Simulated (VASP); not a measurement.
# LuGaSb2 (alpha-NaFeO2 type (invented)) (R-3m) in VASP: notebook

LuGaSb2 (alpha-NaFeO2 type (invented)) is run at these levels: PBEsol; tasks: single point, relaxation of cell and atoms.

Everything below comes from runs of VASP 6.6.1. Logs are shortened: lines on timing, memory, paths and dates and some standing lists are left out, and cuts for length are marked.

## Step 1: The cell of the first run

It takes space group R-3m (No. 166, trigonal). Conventional cell: a = 3.961 Å, b = 3.961 Å, c = 22.257 Å, α = 90.00°, β = 90.00°, γ = 120.00°. Ga (site symmetry -3m) has 6 Sb at 2.86 Å within 3.8 Å. Within 4.0 Å of Lu (site symmetry -3m) lie 6 Sb at 3.03 Å and 6 Lu at 3.96 Å. Within 3.8 Å of Sb (site symmetry 3m) lie 3 Ga at 2.86 Å and 3 Lu at 3.03 Å.

## Step 2: Single point, PBEsol

INCAR

```
SYSTEM = LuGaSb2
ALGO = Normal
EDIFF = 1E-6
ENCUT = 520
GGA = PS
ISIF = 2
ISMEAR = 0
LASPH = .TRUE.
LCHARG = .TRUE.
LELF = .TRUE.
LREAL = .FALSE.
LVHAR = .TRUE.
LWAVE = .FALSE.
NBANDS = 32
NELM = 100
PREC = Accurate
SIGMA = 0.1
```

KPOINTS

```
k-points
0
G
  6 6 6
  0 0 0
```

POSCAR

```
LuGaSb2
1.0
    1.9804784113      1.1434297439      7.4189352281
   -1.9804784113      1.1434297439      7.4189352281
    0.0000000000     -2.2868594878      7.4189352281
Ga Lu Sb
1 1 2
Direct
    1.0000000000      0.0000000000      0.0000000000
    0.5000000000      0.5000000000      0.5000000000
    0.2559344858      0.2559344858      0.2559344858
    0.7440655142      0.7440655142      0.7440655142
```

Potentials or basis: VASP PAW PBE potentials, release 64 (Ga_d, Lu, Sb).

The run is started by

```bash
> cat potpaw_PBE.64/Ga_d/POTCAR potpaw_PBE.64/Lu/POTCAR potpaw_PBE.64/Sb/POTCAR > POTCAR
> mpirun -np 1 vasp_std > vasp.out
```

OUTCAR:

```text
SYSTEM = LuGaSb2
   EDIFF = 1E-6
   ENCUT = 520
   GGA = PS
   ISIF = 2
   ISMEAR = 0
   LASPH = .TRUE.
   LREAL = .FALSE.
   NELM = 100
   PREC = Accurate

 ion  position               nearest neighbor table
   1  0.000  0.000  0.000-   4 2.86   4 2.86   3 2.86   3 2.86   4 2.86   3 2.86
   2  0.500  0.500  0.500-   3 3.03   3 3.03   4 3.03   4 3.03   3 3.03   4 3.03
   3  0.256  0.256  0.256-   1 2.86   1 2.86   1 2.86   2 3.03   2 3.03   2 3.03
   4  0.744  0.744  0.744-   1 2.86   1 2.86   1 2.86   2 3.03   2 3.03   2 3.03

  LATTYP: Found a trigonal (rhomboedric) cell.
 ALAT       =     7.7633965657
 COS(alpha) =     0.8698432551

  Lattice vectors:

 A1 = (   1.9804784113,   1.1434297439,   7.4189352281)
 A2 = (  -1.9804784113,   1.1434297439,   7.4189352281)
 A3 = (   0.0000000000,  -2.2868594878,   7.4189352281)

Analysis of symmetry for initial positions (statically):
=====================================================================
 Subroutine PRICEL returns:
 Original cell was already a primitive cell.

 Routine SETGRP: Setting up the symmetry group for a
 trigonal (rhombohedral) supercell.

 Subroutine GETGRP returns: Found 12 space group operations
 (whereof 12 operations were pure point group operations)
 out of a pool of 12 trial point group operations.

The static configuration has the point symmetry D_3d.

Analysis of symmetry for dynamics (positions and initial velocities):
=====================================================================
 Subroutine PRICEL returns:
 Original cell was already a primitive cell.

 Routine SETGRP: Setting up the symmetry group for a
 trigonal (rhombohedral) supercell.

 Subroutine GETGRP returns: Found 12 space group operations
 (whereof 12 operations were pure point group operations)
 out of a pool of 12 trial point group operations.

The dynamic configuration has the point symmetry D_3d.

 Subroutine INISYM returns: Found 12 space group operations
 (whereof 12 operations are pure point group operations),
 and found     1 'primitive' translations

----------------------------------------------------------------------------------------

                                     Primitive cell

  volume of cell :     100.8028

  direct lattice vectors                    reciprocal lattice vectors
     1.980478411  1.143429744  7.418935228     0.252464252  0.145760304  0.044930077
    -1.980478411  1.143429744  7.418935228    -0.252464252  0.145760304  0.044930077
     0.000000000 -2.286859488  7.418935228     0.000000000 -0.291520607  0.044930077

[... 89 lines left out ...]
   EDIFFG = 0.1E-04   stopping-criterion for IOM
   NSW    =      0    number of steps for IOM
   IBRION =     -1    ionic relax: 0-MD 1-quasi-New 2-CG
   NFREE  =      0    steps in history (QN), initial steepest desc. (CG)
   ISIF   =      2    stress and relaxation
   ISYM   =      2    0-nonsym 1-usesym 2-fastsym
   POTIM  = 0.5000    time-step for ionic-motion
   TEBEG  =    0.0;   TEEND  =   0.0 temperature during run
   PSTRESS=    0.0 pullay stress
   NELECT =      48.0000    total number of electrons
   NUPDOWN=      -1.0000    fix difference up-down
   EMIN   =  10.00;   EMAX   =-10.00  energy-range for DOS
   EFERMI =   0.00;   METHOD = LEGACY
   ISMEAR =     0;   SIGMA  =   0.10  broadening in eV -4-tet -1-fermi 0-gaus
   EFERMI_NEDOS =   21; number of points for ismear=-14 and -15
   IALGO  =     38    algorithm
   IMIX   =      4    mixing-type and parameters
     AMIX     =   0.40;   BMIX     =  1.00
     AMIX_MAG =   1.60;   BMIX_MAG =  1.00
  volume/ion in A,a.u.               =      25.20       170.06
  Fermi-wavevector in a.u.,A,eV,Ry     =   1.278393  2.415813 22.235852  1.634289
  Thomas-Fermi vector in A             =   2.410938
   LORBIT       =      0    0 simple, 1 ext, 2 COOP (PROOUT), +10 PAW based schemes
   GGA     = PS    functional components
   LHFCALC =     F    Hartree Fock is set to
   AEXX    =    0.0000 exact exchange contribution
   IVDW    =     0    specifies the selected vdW correction
   LEPSILON=     F    determine dielectric tensor
   LRPA    =     F    only Hartree local field effects (RPA)
 non-spin polarized calculation
 Gauss-broadening in eV      SIGMA  =   0.10
  energy-cutoff  :      520.00
  volume of cell :      100.80
 maximum number of plane-waves:      2746
 NGX is ok and might be reduce to    60
   NGX = 29   NGY = 29   NGZ = 29

 number of electron      47.9999992 magnetization

 Free energy of the ion-electron system (eV)
  ---------------------------------------------------
  ext. energy  EPLUGINS =         0.00000000
  ---------------------------------------------------
  free energy    TOTEN  =       -18.69228503 eV

  energy without entropy =      -18.68654328  energy(sigma->0) =      -18.68941416

 E-fermi :   5.6444     XC(G=0): -10.5549

 val. band max:        5.6424530844   @ k =   0.5000   0.3333   0.3333
 cond. band min:       5.7570632614   @ k =  -0.3333   0.1667   0.1667
 fundamental gap:      0.1146101771
 Fermi energy:         5.6444006897

 k-point     1 :       0.0000    0.0000    0.0000
  band No.  band energies     occupation
      1     -50.6149      2.00000
      2     -21.3245      2.00000
      3     -21.2436      2.00000
      4     -21.2436      2.00000
      5      -9.0575      2.00000
      6      -9.0575      2.00000
[... 829 lines left out ...]
     31      10.3540      0.00000
     32      12.0997      0.00000

 [... further k-points ...]

------------------------ aborting loop because EDIFF is reached ----------------------------------------

  FORCE on cell =-STRESS in cart. coord.  units (eV):
  Direction    XX          YY          ZZ          XY          YZ          ZX
  --------------------------------------------------------------------------------------
  -------------------------------------------------------------------------------------
  Total        0.1533389      0.1533389      0.3108112      0.0000000      0.0000000      0.0000000
  in kB        2.4371969      2.4371969      4.9400891      0.0000000      0.0000000      0.0000000
  external PRESSURE =       3.2714943 kB  Pullay stress =       0.0000000 kB

 VOLUME and BASIS-vectors are now :
 -----------------------------------------------------------------------------
  energy-cutoff  :      520.00
  volume of cell :      100.80
      direct lattice vectors                 reciprocal lattice vectors
     1.980478411  1.143429744  7.418935228     0.252464252  0.145760304  0.044930077
    -1.980478411  1.143429744  7.418935228    -0.252464252  0.145760304  0.044930077
     0.000000000 -2.286859488  7.418935228     0.000000000 -0.291520607  0.044930077

 POSITION                                       TOTAL-FORCE (eV/Angst)
 -----------------------------------------------------------------------------------
      0.00000      0.00000      0.00000         0.000000      0.000000     -0.000000
      0.00000      0.00000     11.12840        -0.000000      0.000000     -0.000000
      0.00000      0.00000      5.69628         0.000000     -0.000000      0.017305
      0.00000      0.00000     16.56052         0.000000      0.000000     -0.017305
 -----------------------------------------------------------------------------------
    total drift:                                0.000000      0.000000     -0.000000

  FREE ENERGIE OF THE ION-ELECTRON SYSTEM (eV)
  ---------------------------------------------------
  free  energy   TOTEN  =       -18.6922850268 eV

  energy  without entropy=      -18.6865432833  energy(sigma->0) =      -18.68941416
```

OSZICAR:

```text
N       E                     dE             d eps       ncg     rms          rms(c)
DAV:   1     0.313469733310E+03    0.31347E+03   -0.19406E+04  2744   0.387E+03
DAV:   2     0.216603322432E+02   -0.29181E+03   -0.27936E+03  2232   0.604E+02
DAV:   3    -0.154495036756E+02   -0.37110E+02   -0.36232E+02  2648   0.134E+02
DAV:   4    -0.187957138063E+02   -0.33462E+01   -0.33074E+01  3800   0.322E+01
DAV:   5    -0.189231906652E+02   -0.12748E+00   -0.12739E+00  2664   0.504E+00    0.596E+00
DAV:   6    -0.187238438077E+02    0.19935E+00   -0.59961E-01  3800   0.146E+01    0.315E+00
DAV:   7    -0.186946457849E+02    0.29198E-01   -0.17384E-01  3344   0.253E+00    0.828E-01
DAV:   8    -0.186922275429E+02    0.24182E-02   -0.20681E-02  3200   0.152E+00    0.211E-01
DAV:   9    -0.186922282334E+02   -0.69052E-06   -0.15663E-03  2840   0.230E-01    0.121E-01
DAV:  10    -0.186922814234E+02   -0.53190E-04   -0.27379E-04  3200   0.137E-01    0.277E-02
DAV:  11    -0.186922840339E+02   -0.26105E-05   -0.32674E-05  3200   0.539E-02    0.967E-03
DAV:  12    -0.186922850268E+02   -0.99296E-06   -0.48729E-06  2512   0.139E-02
   1 F= -.18692285E+02 E0= -.18689414E+02  d E =-.574174E-02
```

Wall time 3.7 min (1 thread of AMD EPYC 9R45 (Zen 5), shared host); peak memory 0.53 GiB.

What came out:

```
Free energy            : -18.6923 eV
Pressure               : 0.3 GPa
Largest force          : 0.017 eV/Å
Band gap on the k mesh : zero (bands 24 and 25 overlap by 2.01 eV)
```

Forces in eV/Å, atoms in the order of the input:
```
Ga   0.000  0.000  0.000
Lu   0.000  0.000  0.000
Sb   0.000  0.000  0.017
Sb   0.000  0.000 -0.017
```

Stress tensor (GPa, compression positive):
```
0.24 0.00 0.00
0.00 0.24 0.00
0.00 0.00 0.49
```

Caveat: the PAW data sets were made with another functional, which shifts forces and pressure a little; spin-orbit coupling is left out, which moves the levels of the heavy elements.

## Step 3: Relaxation of cell and atoms, PBEsol

This run uses another cell than the first one, of 25.41 Å³/atom.

INCAR

```
PREC = Accurate
ENCUT = 600
EDIFF = 1E-6
ISMEAR = 0
SIGMA = 0.1
LREAL = F
LASPH = T
NELM = 80
ALGO = Normal
ISIF = 3
LWAVE = F
LCHARG = F
GGA = PS
IBRION = 2
NSW = 100
EDIFFG = -0.05
```

KPOINTS

```
Automatic mesh
0
Gamma
  6 6 6
```

POSCAR

```
LuGaSb2
1.0
    2.0788940000      1.2002500000      6.7896390000
   -2.0788940000      1.2002500000      6.7896390000
    0.0000000000     -2.4005000000      6.7896390000
Ga Lu Sb
1 1 2
Direct
    1.0000000000      0.0000000000      0.0000000000
    0.5000000000      0.5000000000      0.5000000000
    0.2500000000      0.2500000000      0.2500000000
    0.7500000000      0.7500000000      0.7500000000
```

Potentials or basis: VASP PAW PBE potentials, release 64 (Ga_d, Lu, Sb).

The run is started by

```bash
> cat potpaw_PBE.64/Ga_d/POTCAR potpaw_PBE.64/Lu/POTCAR potpaw_PBE.64/Sb/POTCAR > POTCAR
> mpirun -np 1 vasp_std > vasp.out
```

It took 31 min on 1 thread of AMD EPYC 9R45 (Zen 5), shared host; peak memory 0.6 GiB.

Results (log left out):

```
Free energy                           : -18.6930 eV
Relaxed volume                        : 25.28 Å³/atom
Relaxed cell                          : a = 7.770 Å, b = 7.770 Å, c = 7.770 Å, α = 29.57°, β = 29.57°, γ = 29.57°
Space group after relaxing (to 0.1 Å) : R-3m (No. 166)
Energy gained by relaxing             : 53.8 meV/atom
Ionic steps                           : 11
Pressure after relaxing               : 0.1 GPa
Largest force after relaxing          : 0.031 eV/Å
Band gap on the k mesh                : zero (bands 24 and 25 overlap by 1.98 eV)
```

Forces in eV/Å, atoms in the order of the input:
```
Ga   0.000  0.000  0.000
Lu   0.000  0.000  0.000
Sb   0.000  0.000 -0.031
Sb   0.000  0.000  0.031
```

Stress tensor (GPa, compression positive):
```
0.00 0.00 0.00
0.00 0.00 0.00
0.00 0.00 0.21
```

The path:
```
step  energy change (eV)  largest force (eV/Å)  pressure (GPa)  volume (Å³)
   1              0.0000                0.6956            1.88       101.65
   2             -0.0737                0.3746           -1.16       106.08
   3             -0.0757                0.3206           -1.63       106.89
   4             -0.1458                0.1768           -1.39       105.35
   5             -0.1955                0.0134           -1.02       103.55
   6             -0.1579                0.4605            0.33        99.68
   7             -0.2093                0.1407           -0.68       102.36
   8             -0.2094                0.1602           -0.66       102.21
   9             -0.2120                0.0347            0.63       100.15
  10             -0.2135                0.0845            0.21       100.94
  11             -0.2154                0.0310            0.07       101.13
```

Final structure:
```
Ga Lu Sb
1.0
     1.98292    1.14484    7.42447
    -1.98292    1.14484    7.42447
     0.00000   -2.28968    7.42447
Ga Lu Sb
1 1 2
Direct
  0.00000 0.00000 0.00000
  0.50000 0.50000 0.50000
  0.25623 0.25623 0.25623
  0.74377 0.74377 0.74377
```

Levels at points of the mesh, in eV from the Fermi level:
| k point | band 20 | band 21 | band 22 | band 23 | band 24 | band 25 | band 26 | band 27 | band 28 |
| --- | --- | --- | --- | --- | --- | --- | --- | --- | --- |
| (0.00, 0.00, 0.00) | -0.28 | -0.18 | -0.18 | -0.03 | 1.03 | 1.03 | 2.48 | 2.48 | 2.97 |
| (0.50, 0.00, 0.00) | -4.58 | -3.25 | -1.70 | -1.63 | 0.34 | 0.70 | 0.88 | 2.04 | 2.73 |
| (0.50, 0.50, 0.00) | -4.25 | -2.00 | -1.86 | -1.21 | -1.12 | -0.59 | 0.69 | 2.78 | 3.96 |
| (0.50, 0.50, 0.50) | -3.53 | -0.25 | -0.25 | 1.39 | 1.39 | 2.08 | 2.48 | 2.48 | 2.87 |

Caveat: the PAW data sets were made with another functional, which shifts forces and pressure a little; spin-orbit coupling is left out, which moves the levels of the heavy elements; the relaxation stopped at a loose force limit of 0.05 eV/Å, so its end isn't a converged minimum.
